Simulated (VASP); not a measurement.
# SbPPb3 (Pm-3m) in VASP: single point with PBE

Aim: the single point of SbPPb3 with PBE.

All numbers are computed with VASP 6.6.1; they aren't measurements. Logs are shortened: lines on timing, memory, paths and dates and some standing lists are left out, and cuts for length are marked.

### 1 The cell of the first run

It takes space group Pm-3m (No. 221, cubic). Conventional cell: a = 5.731 Å, b = 5.731 Å, c = 5.731 Å, α = 90.00°, β = 90.00°, γ = 90.00°. Sb (site symmetry m-3m) has 12 Pb at 4.05 Å and 8 P at 4.96 Å within 5.3 Å. P (site symmetry m-3m) has 6 Pb at 2.87 Å within 3.8 Å. Pb (site symmetry 4/mmm) has 2 P at 2.87 Å within 3.8 Å.

### 2 Single point, PBE

The input, INCAR:

```
SYSTEM = SbPPb3
PREC     = Accurate       ! precision mode
ENCUT    = 500            ! plane-wave cutoff, eV
EDIFF    = 1E-6           ! SCF threshold, eV
ISMEAR   = 0              ! smearing method
SIGMA    = 0.05           ! smearing width, eV
LREAL    = .FALSE.        ! projectors in reciprocal space
LASPH    = .TRUE.         ! aspherical terms in the spheres
NELM     = 120            ! most SCF steps
ALGO     = Normal         ! electronic algorithm
ISIF     = 2              ! what is computed and relaxed
LWAVE    = .FALSE.        ! write WAVECAR
LCHARG   = .FALSE.        ! write CHGCAR
GGA      = PE             ! functional
NBANDS   = 34             ! bands
GGA_COMPAT= .FALSE.
```

The input, KPOINTS:

```
Automatic mesh
0
G
  4 4 4
  0 0 0
```

The input, POSCAR:

```
SbPPb3
1.0
    5.7314121134      0.0000000000      0.0000000000
    0.0000000000      5.7314121134      0.0000000000
    0.0000000000      0.0000000000      5.7314121134
Sb P Pb
1 1 3
Direct
    0.0000000000      0.0000000000      0.0000000000
    0.5000000000      0.5000000000      0.5000000000
    0.5000000000      0.5000000000      0.0000000000
    0.5000000000      0.0000000000      0.5000000000
    0.0000000000      0.5000000000      0.5000000000
```

Potentials or basis: VASP PAW PBE potentials, release 64 (Sb, P, Pb_d).

On the command line:

```bash
$ cat potpaw_PBE.64/Sb/POTCAR potpaw_PBE.64/P/POTCAR potpaw_PBE.64/Pb_d/POTCAR > POTCAR
$ mpirun -np 1 vasp_std > vasp.out
```

OUTCAR:

```text
SYSTEM = SbPPb3
   PREC = Accurate
   ENCUT = 500
   EDIFF = 1E-6
   ISMEAR = 0
   LREAL = .FALSE.
   LASPH = .TRUE.
   NELM = 120
   ISIF = 2
   GGA = PE

 ion  position               nearest neighbor table
   1  0.000  0.000  0.000-
   2  0.500  0.500  0.500-   3 2.87   4 2.87   5 2.87   3 2.87   4 2.87   5 2.87
   3  0.500  0.500  0.000-   2 2.87   2 2.87   5 4.05   4 4.05   4 4.05   5 4.05   4 4.05   4 4.05
                             5 4.05   5 4.05
   4  0.500  0.000  0.500-   2 2.87   2 2.87   5 4.05   3 4.05   3 4.05   3 4.05   5 4.05   3 4.05
                             5 4.05   5 4.05
   5  0.000  0.500  0.500-   2 2.87   2 2.87   4 4.05   3 4.05   4 4.05   3 4.05   3 4.05   4 4.05
                             3 4.05   4 4.05

  LATTYP: Found a simple cubic cell.
 ALAT       =     5.7314121134

  Lattice vectors:

 A1 = (   5.7314121134,   0.0000000000,   0.0000000000)
 A2 = (   0.0000000000,   5.7314121134,   0.0000000000)
 A3 = (   0.0000000000,   0.0000000000,   5.7314121134)

Analysis of symmetry for initial positions (statically):
=====================================================================
 Subroutine PRICEL returns:
 Original cell was already a primitive cell.

 Routine SETGRP: Setting up the symmetry group for a
 simple cubic supercell.

 Subroutine GETGRP returns: Found 48 space group operations
 (whereof 48 operations were pure point group operations)
 out of a pool of 48 trial point group operations.

The static configuration has the point symmetry O_h .

Analysis of symmetry for dynamics (positions and initial velocities):
=====================================================================
 Subroutine PRICEL returns:
 Original cell was already a primitive cell.

 Routine SETGRP: Setting up the symmetry group for a
 simple cubic supercell.

 Subroutine GETGRP returns: Found 48 space group operations
 (whereof 48 operations were pure point group operations)
 out of a pool of 48 trial point group operations.

The dynamic configuration has the point symmetry O_h .

 Subroutine INISYM returns: Found 48 space group operations
 (whereof 48 operations are pure point group operations),
 and found     1 'primitive' translations

----------------------------------------------------------------------------------------

                                     Primitive cell

  volume of cell :     188.2716

  direct lattice vectors                    reciprocal lattice vectors
     5.731412113  0.000000000  0.000000000     0.174477071  0.000000000  0.000000000
     0.000000000  5.731412113  0.000000000     0.000000000  0.174477071  0.000000000
     0.000000000  0.000000000  5.731412113     0.000000000  0.000000000  0.174477071

  length of vectors
     5.731412113  5.731412113  5.731412113     0.174477071  0.174477071  0.174477071

  position of ions in fractional coordinates (direct lattice)
     0.000000000  0.000000000  0.000000000
     0.500000000  0.500000000  0.500000000
     0.500000000  0.500000000  0.000000000
     0.500000000  0.000000000  0.500000000
     0.000000000  0.500000000  0.500000000

  ion indices of the primitive-cell ions
   primitive index   ion index
                 1           1
                 2           2
                 3           3
                 4           4
                 5           5

----------------------------------------------------------------------------------------

 KPOINTS: Automatic mesh

Automatic generation of k-mesh.
 Grid dimensions read from file:
 generate k-points for:    4    4    4

 Generating k-lattice:

  Cartesian coordinates                     Fractional coordinates (reciprocal lattice)
     0.043619268  0.000000000  0.000000000     0.250000000  0.000000000  0.000000000
     0.000000000  0.043619268  0.000000000     0.000000000  0.250000000  0.000000000
     0.000000000  0.000000000  0.043619268     0.000000000  0.000000000  0.250000000

  Length of vectors
     0.043619268  0.043619268  0.043619268

  Shift w.r.t. Gamma in fractional coordinates (k-lattice)
     0.000000000  0.000000000  0.000000000

 Subroutine IBZKPT returns following result:
 ===========================================

 Found     10 irreducible k-points:

 Following reciprocal coordinates:
            Coordinates               Weight
  0.000000  0.000000  0.000000      1.000000
  0.250000  0.000000  0.000000      6.000000
  0.500000  0.000000  0.000000      3.000000
  0.250000  0.250000  0.000000     12.000000
  0.500000  0.250000  0.000000     12.000000
  0.500000  0.500000  0.000000      3.000000
  0.250000  0.250000  0.250000      8.000000
  0.500000  0.250000  0.250000     12.000000
  0.500000  0.500000  0.250000      6.000000
  0.500000  0.500000  0.500000      1.000000
   k-points           NKPTS =     10   k-points in BZ     NKDIM =     10   number of bands    NBANDS=     34
   number of dos      NEDOS =    301   number of ions     NIONS =      5
   total plane-waves  NPLWV =  74088
   dimension x,y,z NGX =    42 NGY =   42 NGZ =   42
   dimension x,y,z NGXF=    84 NGYF=   84 NGZF=   84
   ions per type =               1   1   3
   NGX,Y,Z   is equivalent  to a cutoff of  12.18, 12.18, 12.18 a.u.
   NGXF,Y,Z  is equivalent  to a cutoff of  24.37, 24.37, 24.37 a.u.
 SYSTEM =  SbPPb3
   PREC   = accura    normal or accurate (medium, high low for compatibility)
   ISTART =      0    job   : 0-new  1-cont  2-samecut
   ICHARG =      2    charge: 1-file 2-atom 10-const
   ISPIN  =      1    spin polarized calculation?
   LNONCOLLINEAR =      F non collinear calculations
   LSORBIT =      F    spin-orbit coupling
   LASPH  =      T    aspherical Exc in radial PAW
   ENCUT  =  500.0 eV  36.75 Ry    6.06 a.u.  10.45 10.45 10.45*2*pi/ulx,y,z
   NELM   =    120;   NELMIN=  2; NELMDL= -5     # of ELM steps
   EDIFF  = 0.1E-05   stopping-criterion for ELM
   LREAL  =      F    real-space projection
   EDIFFG = 0.1E-04   stopping-criterion for IOM
   NSW    =      0    number of steps for IOM
   IBRION =     -1    ionic relax: 0-MD 1-quasi-New 2-CG
   NFREE  =      0    steps in history (QN), initial steepest desc. (CG)
   ISIF   =      2    stress and relaxation
   ISYM   =      2    0-nonsym 1-usesym 2-fastsym
   POTIM  = 0.5000    time-step for ionic-motion
   TEBEG  =    0.0;   TEEND  =   0.0 temperature during run
   PSTRESS=    0.0 pullay stress
   NELECT =      52.0000    total number of electrons
   NUPDOWN=      -1.0000    fix difference up-down
   EMIN   =  10.00;   EMAX   =-10.00  energy-range for DOS
   EFERMI =   0.00;   METHOD = LEGACY
   ISMEAR =     0;   SIGMA  =   0.05  broadening in eV -4-tet -1-fermi 0-gaus
   EFERMI_NEDOS =   21; number of points for ismear=-14 and -15
   IALGO  =     38    algorithm
   IMIX   =      4    mixing-type and parameters
     AMIX     =   0.40;   BMIX     =  1.00
     AMIX_MAG =   1.60;   BMIX_MAG =  1.00
  volume/ion in A,a.u.               =      37.65       254.10
  Fermi-wavevector in a.u.,A,eV,Ry     =   1.066140  2.014713 15.465128  1.136655
  Thomas-Fermi vector in A             =   2.201715
   LORBIT       =      0    0 simple, 1 ext, 2 COOP (PROOUT), +10 PAW based schemes
   GGA     = PE    functional components
   LHFCALC =     F    Hartree Fock is set to
   AEXX    =    0.0000 exact exchange contribution
   IVDW    =     0    specifies the selected vdW correction
   LEPSILON=     F    determine dielectric tensor
   LRPA    =     F    only Hartree local field effects (RPA)
 non-spin polarized calculation
 Gauss-broadening in eV      SIGMA  =   0.05
  energy-cutoff  :      500.00
  volume of cell :      188.27
 maximum number of plane-waves:      4801
 NGX is ok and might be reduce to    42
   NGX = 21   NGY = 21   NGZ = 21

 number of electron      51.9999979 magnetization

 Free energy of the ion-electron system (eV)
  ---------------------------------------------------
  ext. energy  EPLUGINS =         0.00000000
  ---------------------------------------------------
  free energy    TOTEN  =       -18.17320580 eV

  energy without entropy =      -18.16338473  energy(sigma->0) =      -18.16829526

 E-fermi :   4.3594     XC(G=0):  -8.6622

 val. band max:        4.3431245152   @ k =   0.5000   0.5000   0.2500
 cond. band min:       4.3650374664   @ k =   0.5000   0.5000   0.0000
 fundamental gap:      0.0219129512
 Fermi energy:         4.3593871251

 k-point     1 :       0.0000    0.0000    0.0000
  band No.  band energies     occupation
      1     -13.0930      2.00000
      2     -13.0166      2.00000
      3     -13.0166      2.00000
      4     -13.0049      2.00000
      5     -13.0049      2.00000
      6     -13.0049      2.00000
[... 26 lines left out ...]
     33       8.4674      0.00000
     34       8.4674      0.00000

 k-point     2 :       0.2500    0.0000    0.0000
  band No.  band energies     occupation
      1     -13.0704      2.00000
      2     -13.0160      2.00000
      3     -13.0099      2.00000
      4     -13.0013      2.00000
      5     -12.9976      2.00000
      6     -12.9976      2.00000
[... 26 lines left out ...]
     33       8.7393      0.00000
     34       9.0153      0.00000

 k-point     3 :       0.5000    0.0000    0.0000
  band No.  band energies     occupation
      1     -13.0398      2.00000
      2     -13.0155      2.00000
      3     -12.9993      2.00000
      4     -12.9935      2.00000
      5     -12.9931      2.00000
      6     -12.9931      2.00000
[... 26 lines left out ...]
     33       6.1763      0.00000
     34       9.4000      0.00000

 k-point     4 :       0.2500    0.2500    0.0000
  band No.  band energies     occupation
      1     -13.0502      2.00000
      2     -13.0125      2.00000
      3     -13.0108      2.00000
      4     -12.9998      2.00000
      5     -12.9939      2.00000
      6     -12.9901      2.00000
[... 26 lines left out ...]
     33       8.6083      0.00000
     34       8.7959      0.00000

 k-point     5 :       0.5000    0.2500    0.0000
  band No.  band energies     occupation
      1     -13.0215      2.00000
      2     -13.0119      2.00000
      3     -13.0040      2.00000
      4     -12.9991      2.00000
      5     -12.9923      2.00000
      6     -12.9888      2.00000
[... 26 lines left out ...]
     33       7.2206      0.00000
     34       8.7084      0.00000

 k-point     6 :       0.5000    0.5000    0.0000
  band No.  band energies     occupation
      1     -13.0085      2.00000
      2     -13.0085      2.00000
      3     -13.0019      2.00000
      4     -12.9975      2.00000
      5     -12.9920      2.00000
      6     -12.9859      2.00000
[... 26 lines left out ...]
     33       7.1212      0.00000
     34       7.4192      0.00000

 k-point     7 :       0.2500    0.2500    0.2500
  band No.  band energies     occupation
      1     -13.0349      2.00000
      2     -13.0117      2.00000
      3     -13.0117      2.00000
      4     -13.0033      2.00000
      5     -12.9876      2.00000
      6     -12.9876      2.00000
[... 26 lines left out ...]
     33       8.6018      0.00000
     34       8.7862      0.00000

 k-point     8 :       0.5000    0.2500    0.2500
  band No.  band energies     occupation
      1     -13.0127      2.00000
      2     -13.0113      2.00000
      3     -13.0059      2.00000
      4     -13.0057      2.00000
      5     -12.9959      2.00000
      6     -12.9864      2.00000
[... 26 lines left out ...]
     33       6.9616      0.00000
     34       8.7179      0.00000

 k-point     9 :       0.5000    0.5000    0.2500
  band No.  band energies     occupation
      1     -13.0093      2.00000
      2     -13.0090      2.00000
      3     -13.0090      2.00000
      4     -13.0044      2.00000
      5     -12.9918      2.00000
      6     -12.9879      2.00000
[... 26 lines left out ...]
     33       7.0627      0.00000
     34       7.4868      0.00000

 k-point    10 :       0.5000    0.5000    0.5000
  band No.  band energies     occupation
      1     -13.0139      2.00000
      2     -13.0103      2.00000
      3     -13.0103      2.00000
      4     -13.0103      2.00000
      5     -12.9951      2.00000
      6     -12.9951      2.00000
[... 26 lines left out ...]
     33       7.5591      0.00000
     34       7.5591      0.00000

------------------------ aborting loop because EDIFF is reached ----------------------------------------

  FORCE on cell =-STRESS in cart. coord.  units (eV):
  Direction    XX          YY          ZZ          XY          YZ          ZX
  --------------------------------------------------------------------------------------
  -------------------------------------------------------------------------------------
  Total       -3.8840299     -3.8840299     -3.8840299      0.0000000     -0.0000000      0.0000000
  in kB      -33.0527982    -33.0527982    -33.0527982      0.0000000     -0.0000000      0.0000000
  external PRESSURE =     -33.0527982 kB  Pullay stress =       0.0000000 kB

 VOLUME and BASIS-vectors are now :
 -----------------------------------------------------------------------------
  energy-cutoff  :      500.00
  volume of cell :      188.27
      direct lattice vectors                 reciprocal lattice vectors
     5.731412113  0.000000000  0.000000000     0.174477071  0.000000000  0.000000000
     0.000000000  5.731412113  0.000000000     0.000000000  0.174477071  0.000000000
     0.000000000  0.000000000  5.731412113     0.000000000  0.000000000  0.174477071

 POSITION                                       TOTAL-FORCE (eV/Angst)
 -----------------------------------------------------------------------------------
      0.00000      0.00000      0.00000         0.000000      0.000000      0.000000
      2.86571      2.86571      2.86571         0.000000      0.000000      0.000000
      2.86571      2.86571      0.00000         0.000000      0.000000      0.000000
      2.86571      0.00000      2.86571         0.000000      0.000000      0.000000
      0.00000      2.86571      2.86571         0.000000      0.000000      0.000000
 -----------------------------------------------------------------------------------
    total drift:                                0.000000     -0.000000     -0.000000

  FREE ENERGIE OF THE ION-ELECTRON SYSTEM (eV)
  ---------------------------------------------------
  free  energy   TOTEN  =       -18.1732058002 eV

  energy  without entropy=      -18.1633847257  energy(sigma->0) =      -18.16829526
```

Wall time 67 s (1 thread of Intel Xeon 8481C, shared host); peak memory 0.28 GiB.

What came out:

* Free energy: -18.1732 eV
* Pressure: -3.3 GPa
* Band gap on the k mesh: zero (bands 26 and 27 overlap by 0.24 eV)

Levels at points of the mesh, in eV from the Fermi level:
```
           k point  band 23  band 24  band 25  band 26  band 27  band 28  band 29  band 30
(0.00, 0.00, 0.00)    -4.22    -1.02    -1.02    -1.02     1.24     1.24     1.24     2.87
(0.50, 0.00, 0.00)    -1.36    -1.36    -0.54    -0.41     0.24     1.03     1.03     1.17
(0.50, 0.50, 0.00)    -1.52    -1.40    -0.55    -0.12    -0.12     0.01     0.01     1.64
(0.50, 0.50, 0.50)    -2.91     0.11     0.11     0.11     1.71     1.71     1.73     1.93
```

Caveat: the cell stands under tension; spin-orbit coupling is left out, which moves the levels of the heavy elements.

The gap in the log of VASP goes by the Fermi energy; the results here count the filled bands.